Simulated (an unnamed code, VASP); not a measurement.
# Cross-check of Ga14Ge17O55 (amorphous 29Ga2O3-71GeO2 (mol %)) between VASP and the unnamed code, part 2 of 3

Wanted: the spread between two codes on one cell, functional and k mesh. Of the first pair: The structure shown is the start of the unnamed-code relaxation below; VASP solves that cell, so the two are compared at the walk's first step.

VASP 6.6.1 and the unnamed code.

So far: The structure; the unnamed code: relaxation, PBE.

## (3) VASP: single point, PBE, start cell, pair 1

Level of this step: PBE; plane waves and PAW (Ga_d, Ge_d, O) (VASP).

The same cell, functional, mesh and smearing now go to VASP, with its own data sets.

Lines of VASP's logs that name or quote its potential files are left out.

The input, INCAR:

```
SYSTEM = Ga14Ge17O55
PREC = Accurate
ENCUT = 520
EDIFF = 1E-06
NELM = 120
ISMEAR = -1
SIGMA = 0.025
LREAL = Auto
ALGO = Normal
GGA = PE
NBANDS = 440
LORBIT = 11
LWAVE = .FALSE.
LCHARG = .FALSE.
ISIF = 2
LASPH = .TRUE.
GGA_COMPAT = .FALSE.
EFERMI = MIDGAP
NCORE = 2
```

The input, POSCAR:

```
Ga14Ge17O55
1.0
   10.5371100000      0.0490600000     -0.0256000000
    0.0490600000     10.3893700000      0.1628400000
   -0.0256000000      0.1628400000     10.2976600000
Ga Ge O
14 17 55
Direct
    0.2309606728      0.4535332719      0.7893889714
    0.5617404004      0.9844223878      0.9107872286
    0.2839236524      0.5684126871      0.4539485790
    0.1891166634      0.4746366451      0.1378421462
    0.8966373623      0.3979428447      0.2378747117
    0.6391996543      0.7624576458      0.1024703581
    0.9674141093      0.6250997523      0.4381359025
    0.4177381099      0.7194498789      0.8964307306
    0.9603708351      0.3566312936      0.5988070740
    0.6382409790      0.4850143557      0.8910237113
    0.5785491522      0.6704179569      0.4151078981
    0.4573592552      0.5393860801      0.1448071472
    0.7767435446      0.6254730655      0.6725734391
    0.4580614412      0.2226386071      0.7525954345
    0.7767509285      0.8738578049      0.4406812634
    0.1419600537      0.0453673884      0.9794697584
    0.6606101523      0.2410621187      0.1425136453
    0.3938181411      0.1654936367      0.4501637033
    0.3681873544      0.2407078780      0.0210852490
    0.9211542172      0.6683101281      0.1129143831
    0.8685628678      0.1610846924      0.9900505725
    0.2147821227      0.7781908014      0.1390974097
    0.1024159849      0.2406665623      0.3623281120
    0.5466098287      0.0118143758      0.2526369446
    0.8491955744      0.8541437452      0.8543543523
    0.0964608378      0.9255383889      0.3955223542
    0.6692678882      0.3406970446      0.4712482400
    0.7551778950      0.0959425062      0.6679487647
    0.1784515273      0.0840136126      0.6478547148
    0.9655168777      0.4478408439      0.8956491891
    0.4734487568      0.5316618564      0.6548812518
    0.9007713022      0.5747190998      0.2821099635
    0.8027788473      0.7784139692      0.1663284870
    0.1629755370      0.9415380462      0.5540241296
    0.0544221275      0.4414437231      0.7308270530
    0.4151186237      0.0210921783      0.3666165310
    0.7989392168      0.0193209737      0.5218085096
    0.9546489164      0.7547388122      0.9518800722
    0.5296656069      0.9146738699      0.1101040379
    0.9389992331      0.2750416650      0.8801466154
    0.7001326405      0.1332616318      0.9926743621
    0.5436730030      0.3841519642      0.7573723276
    0.9803999360      0.0363354089      0.0337728552
    0.5404095498      0.2313178152      0.5001298054
    0.8589578642      0.0331787956      0.7992676478
    0.2722224326      0.2640669461      0.3786266232
    0.4398591639      0.8798263291      0.8362763458
    0.1303285501      0.6417970649      0.4872200264
    0.3055755436      0.2948345189      0.8417069393
    0.5589831134      0.6281154321      0.9914803607
    0.3408207669      0.6857932798      0.0707394140
    0.1380132072      0.0490098782      0.8072175979
    0.2016702464      0.8877436750      0.0068076221
    0.9672312858      0.3373537803      0.4130090167
    0.8748297111      0.5205627992      0.5592073534
    0.6961266049      0.8566096703      0.9292140663
    0.5705418474      0.6397874298      0.2402412671
    0.6049383612      0.6199817049      0.7350921084
    0.1292380249      0.4832469352      0.9532570081
    0.3089061313      0.5324278629      0.2772967299
    0.3509832294      0.4091669793      0.0711964096
    0.2253624618      0.1582376299      0.0715698385
    0.0949485077      0.6557277155      0.1544090580
    0.3259745952      0.4459679309      0.5980216410
    0.8973995598      0.5027045006      0.0570530614
    0.8433959443      0.2557088536      0.1367544963
    0.0577803907      0.0794163797      0.3216601650
    0.4828383757      0.1921322095      0.1619954294
    0.8535475432      0.7849417699      0.7005310817
    0.7141278956      0.3632309335      0.3071992228
    0.5959058215      0.4899598668      0.5102586534
    0.5999528176      0.0857670720      0.7295533628
    0.6263537257      0.8748111804      0.3545446638
    0.6136825870      0.3924326203      0.0544401880
    0.0846364528      0.2082719626      0.5719310685
    0.8099944937      0.5075884727      0.8243504012
    0.0837156486      0.3452383093      0.2093120684
    0.6834426070      0.1088700219      0.2676207737
    0.4300896445      0.6653021971      0.5172507623
    0.3460362845      0.1302864309      0.6216502280
    0.7345170196      0.7140908375      0.4968722102
    0.9462132506      0.8301641246      0.4015998910
    0.2131624244      0.8506506725      0.2948764091
    0.7835704041      0.2667397002      0.6036636973
    0.4564167980      0.1336754282      0.9168798119
    0.3557518479      0.5897908678      0.7902927172
```

The input, KPOINTS:

```
Automatic mesh
0
Gamma
1 1 1
0 0 0
```

PAW data sets: Ga_d, Ge_d and O (PBE family, release 64).

Run with:

```
> mpirun -np 8 vasp_gam
```

Numbers of over 12 decimals in the logs are rounded to 6 here.

Log:

```text
[banner, memory and clock lines left out]
running    8 mpi-ranks, on    1 nodes
[...]
LDA part: xc-table for (Slater+PW92), standard interpolation
 POSCAR, INCAR and KPOINTS ok, starting setup
[...]
entering main loop
       N       E                     dE             d eps       ncg     rms          rms(c)
DAV:   1     0.236946975857E+05    0.23695E+05   -0.24753E+05  1040   0.435E+03
DAV:   2     0.584779818122E+04   -0.17847E+05   -0.16533E+05   880   0.124E+03
DAV:   3     0.452632493635E+03   -0.53952E+04   -0.50699E+04  1064   0.415E+02
DAV:   4    -0.503771031670E+03   -0.95640E+03   -0.92449E+03  1040   0.186E+02
[...]
DAV:  18    -0.524439836077E+03   -0.37042E-05   -0.57217E-05  1336   0.346E-02    0.580E-03
DAV:  19    -0.524439837919E+03   -0.18418E-05   -0.19218E-05   856   0.174E-02    0.415E-03
DAV:  20    -0.524439837259E+03    0.66015E-06   -0.44839E-06   696   0.990E-03
   1 F= -.52443984E+03 E0= -.52443984E+03  d E =-.164059E-07
```

Parts of OUTCAR (step 3):

```text
  Total      -29.8671741    -29.1708141    -29.4605177      0.3045687     -0.1540225      0.2674762
  in kB      -42.4595539    -41.4695997    -41.8814460      0.4329788     -0.2189603      0.3802476
  external PRESSURE =     -41.9368665 kB  Pullay stress =       0.0000000 kB

 POSITION                                       TOTAL-FORCE (eV/Angst)
[...]
9.73620      7.00690      1.24800        -0.052414     -0.024007     -0.009334
      9.13470      1.87740     10.19920        -0.002511      0.127018      0.054778
      2.29780      8.11810      1.55360        -0.059005     -0.015635     -0.154913
      1.08170      2.56440      3.76770        -0.042052      0.003571     -0.038131
      5.75380      0.19070      2.58950         0.149875      0.017100      0.032104
      8.96810      9.05480      8.91520        -0.130985     -0.208778     -0.074388
      1.05170      9.68490      4.22120         0.079562      0.130278     -0.011458
      7.05680      3.64920      4.89110        -0.236003      0.082569     -0.125761
      7.94500      1.14260      6.87460        -0.102972     -0.120620     -0.017106
      1.86790      0.98710      6.68050        -0.136572      0.010972      0.048290
     10.17280      4.84600      9.27130        -0.015770     -0.129460      0.000336
      4.99810      5.65350      6.81820         0.029905     -0.040931      0.081348
      9.51250      6.06110      2.97560         0.114402     -0.026032     -0.018520
      8.49290      8.15370      1.81900         0.040641     -0.280521     -0.191862
[...]
-----------------------------------------------------------------------------------
    total drift:                                0.001819     -0.012638     -0.004574

  FREE ENERGIE OF THE ION-ELECTRON SYSTEM (eV)
  ---------------------------------------------------
  free  energy   TOTEN  =      -524.4398372591 eV

  energy  without entropy=     -524.4398372427  energy(sigma->0) =     -524.43983725

[... 3 further parts left out ...]
[key lines of the parts left out:]
E-fermi :   2.8749
```

The run ends at a pressure of -4.19 GPa, with forces up to 0.43 eV/Å.

## (4) Differences

Known differences besides the potentials themselves: the cutoff is 420 eV in the unnamed code and 520 eV in VASP (PREC = Accurate, projectors in real space). Total energies have different zeros and are not compared.

Forces on 10 of the 86 atoms, those with the largest forces and the largest differences (eV/Å; atoms numbered as in POSCAR):

```csv
atom,"unnamed code x, y, z","VASP x, y, z"
Ge29,"-0.110, 0.049, -0.015","-0.137, 0.011, 0.048"
O33,"-0.006, -0.284, -0.206","0.041, -0.281, -0.192"
O36,"0.187, 0.294, -0.010","0.186, 0.313, -0.005"
O41,"0.296, 0.147, 0.140","0.289, 0.128, 0.114"
O43,"0.116, 0.261, -0.220","0.114, 0.275, -0.234"
O47,"0.149, -0.178, 0.259","0.121, -0.169, 0.224"
O56,"0.088, 0.082, -0.050","0.144, 0.075, -0.075"
O69,"-0.149, -0.066, 0.311","-0.135, -0.016, 0.329"
O78,"-0.376, -0.001, -0.235","-0.372, -0.008, -0.223"
O85,"-0.010, 0.119, -0.089","-0.033, 0.137, -0.042"
```

The forces differ by 19 meV/Å r.m.s., which is 16.0 % of the r.m.s. force of 0.117 eV/Å (both taken over all components).

## (5) the unnamed code: relaxation, PBE

This run makes the geometry at which the two programs are then compared.

The structure compared here is the end of the unnamed-code relaxation.

This is the run of step 2 again, met here at its other cell.

## (6) VASP: single point, PBE, relaxed atoms in a fixed cell, pair 2

The same cell, functional, mesh and smearing now go to VASP, with its own data sets.

Edit INCAR of step 3 so:

```diff
@@ -2,3 +2,3 @@
 PREC = Accurate
-ENCUT = 520
+ENCUT = 600
 EDIFF = 1E-06
```

The input, POSCAR:

```
Ga14Ge17O55
1.0
   10.5371100000      0.0490600000     -0.0256000000
    0.0490600000     10.3893700000      0.1628400000
   -0.0256000000      0.1628400000     10.2976600000
Ga Ge O
14 17 55
Direct
    0.2310100000      0.4527100000      0.7909400000
    0.5592900000      0.9830800000      0.9109200000
    0.2832600000      0.5672400000      0.4560800000
    0.1855200000      0.4715000000      0.1371500000
    0.8961200000      0.3968200000      0.2421900000
    0.6375500000      0.7604900000      0.1019200000
    0.9709200000      0.6219000000      0.4371300000
    0.4181300000      0.7175800000      0.8977500000
    0.9614000000      0.3580000000      0.5989100000
    0.6384300000      0.4850700000      0.8898600000
    0.5804400000      0.6558200000      0.4173500000
    0.4446000000      0.5492800000      0.1489600000
    0.7761600000      0.6228800000      0.6728600000
    0.4603500000      0.2210900000      0.7524900000
    0.7766800000      0.8699700000      0.4489900000
    0.1441000000      0.0498100000      0.9758000000
    0.6567000000      0.2393900000      0.1313600000
    0.3968400000      0.1642100000      0.4493400000
    0.3702900000      0.2447800000      0.0181400000
    0.9208800000      0.6657100000      0.1086900000
    0.8716700000      0.1654900000      0.9956400000
    0.2086800000      0.7824400000      0.1361100000
    0.1041300000      0.2412000000      0.3654500000
    0.5554300000      0.0074600000      0.2563200000
    0.8443100000      0.8536000000      0.8528800000
    0.0913100000      0.9286100000      0.3953100000
    0.6716700000      0.3381100000      0.4729700000
    0.7560200000      0.0947800000      0.6700300000
    0.1802300000      0.0853500000      0.6451200000
    0.9649200000      0.4470300000      0.8951900000
    0.4724300000      0.5282700000      0.6576500000
    0.9081300000      0.5734600000      0.2806200000
    0.8000100000      0.7684500000      0.1638900000
    0.1625900000      0.9449000000      0.5505600000
    0.0547300000      0.4380200000      0.7322000000
    0.4216400000      0.0227200000      0.3640600000
    0.7935100000      0.0181400000      0.5234900000
    0.9500800000      0.7566000000      0.9499100000
    0.5343500000      0.9156700000      0.1126300000
    0.9371100000      0.2761200000      0.8819900000
    0.7054900000      0.1316500000      0.9916700000
    0.5430900000      0.3825400000      0.7560600000
    0.9844800000      0.0427200000      0.0321200000
    0.5410100000      0.2321100000      0.4994700000
    0.8594200000      0.0290100000      0.7969500000
    0.2738800000      0.2589600000      0.3776400000
    0.4388700000      0.8775600000      0.8397900000
    0.1312800000      0.6406300000      0.4883100000
    0.3105200000      0.2974800000      0.8425700000
    0.5553700000      0.6275500000      0.9946400000
    0.3390900000      0.6939300000      0.0729800000
    0.1423100000      0.0538200000      0.8046100000
    0.1980900000      0.8916500000      0.0052000000
    0.9734600000      0.3420800000      0.4158600000
    0.8776000000      0.5225700000      0.5602400000
    0.6933300000      0.8572200000      0.9292100000
    0.5650400000      0.6404100000      0.2423200000
    0.6048100000      0.6152900000      0.7373900000
    0.1283400000      0.4798800000      0.9525700000
    0.3025400000      0.5336800000      0.2785100000
    0.3490300000      0.4139200000      0.0718600000
    0.2277600000      0.1618900000      0.0658200000
    0.0942600000      0.6566900000      0.1459600000
    0.3241100000      0.4467300000      0.6007200000
    0.8997600000      0.5013100000      0.0559500000
    0.8407600000      0.2583900000      0.1387300000
    0.0534600000      0.0826200000      0.3250100000
    0.4827700000      0.1991100000      0.1540300000
    0.8460600000      0.7838800000      0.7003500000
    0.7212100000      0.3681100000      0.3146800000
    0.5977800000      0.4857900000      0.5145400000
    0.6014500000      0.0863000000      0.7303800000
    0.6363200000      0.8763100000      0.3514700000
    0.6185900000      0.3901700000      0.0464500000
    0.0875400000      0.2094600000      0.5708700000
    0.8107800000      0.5079100000      0.8240200000
    0.0831300000      0.3429100000      0.2112800000
    0.6797400000      0.1179700000      0.2647200000
    0.4318800000      0.6584900000      0.5177400000
    0.3475500000      0.1305400000      0.6197200000
    0.7291800000      0.7115700000      0.4995100000
    0.9442400000      0.8295400000      0.4064800000
    0.2027900000      0.8533800000      0.2914700000
    0.7859200000      0.2644000000      0.6037500000
    0.4572300000      0.1330700000      0.9149900000
    0.3564900000      0.5881400000      0.7926500000
```

KPOINTS is that of step 3.

Run with:

```
> mpirun -np 8 vasp_gam
```

Log:

```text
[... set-up lines as in an earlier step ...]
 entering main loop
       N       E                     dE             d eps       ncg     rms          rms(c)
DAV:   1     0.257845690494E+05    0.25785E+05   -0.26643E+05  1000   0.474E+03
DAV:   2     0.619068492528E+04   -0.19594E+05   -0.18342E+05   880   0.131E+03
DAV:   3     0.523714220961E+03   -0.56670E+04   -0.53445E+04  1064   0.439E+02
DAV:   4    -0.494209643425E+03   -0.10179E+04   -0.98055E+03  1040   0.194E+02
[...]
DAV:  17    -0.524810960072E+03   -0.14298E-04   -0.19255E-04  1024   0.460E-02    0.816E-03
DAV:  18    -0.524810961727E+03   -0.16551E-05   -0.34594E-05  1416   0.295E-02    0.649E-03
DAV:  19    -0.524810961613E+03    0.11372E-06   -0.57004E-06   832   0.139E-02
   1 F= -.52481096E+03 E0= -.52481096E+03  d E =-.322884E-09
```

From OUTCAR (step 6):

```text
  FREE ENERGIE OF THE ION-ELECTRON SYSTEM (eV)
  ---------------------------------------------------
  free  energy   TOTEN  =      -524.8109616135 eV

  energy  without entropy=     -524.8109616131  energy(sigma->0) =     -524.81096161
```

The run ends at a pressure of -1.86 GPa, with forces up to 0.073 eV/Å.

## (7) Comparison

What differs besides the data sets and the points named for the pairs above, as far as they apply: the cutoff is 420 eV in the unnamed code and 600 eV in VASP (PREC = Accurate, projectors in real space). Total energies have different zeros and are not compared.

Both answers:

| quantity | unnamed code | VASP | difference |
| --- | --- | --- | --- |
| pressure (GPa) | -1.73 | -1.86 | +0.13 |
| gap on the k mesh (eV) | 1.174 | 1.136 | +0.038 |

Forces on 7 of the 86 atoms, those with the largest forces and the largest differences (eV/Å; atoms numbered as in POSCAR):

```
atom        unnamed x, y, z           VASP x, y, z
Ge29  0.018, -0.009, -0.015  -0.011, -0.043, 0.058
 O51   0.001, 0.002, -0.004   -0.046, 0.031, 0.025
 O53   0.004, -0.002, 0.004   -0.013, 0.019, 0.054
 O56    0.000, 0.000, 0.004  0.063, -0.010, -0.021
 O69   0.002, -0.001, 0.003    0.013, 0.051, 0.032
 O71   -0.008, 0.001, 0.008   0.005, -0.052, 0.015
 O85  -0.004, 0.002, -0.004   -0.023, 0.019, 0.045
```

The forces differ by 21 meV/Å r.m.s., where the r.m.s. force is 0.006 eV/Å in the unnamed code and 0.022 eV/Å in VASP: the atoms lie near their places of rest in the unnamed code, so a percentage would say little (all taken over all components). A gap on the mesh is an upper bound, since the band edges may lie between its points.

(Continued in part 3 of 3.)

[Lines on the potential files, build, host, timing and source positions are cut from VASP's logs without a mark.]

[Logs are printed without paths, hosts, clocks, repeated set-up lines and the standing remarks that a program may print on its own settings, such as how far it seeks lower states.]

[Hosts, paths, dates, database ids (printed as entryN), source tags and the programs' standing remarks are cut or masked in the printed files.]

[VASP runs that did not converge can be left out without a line of their own.]
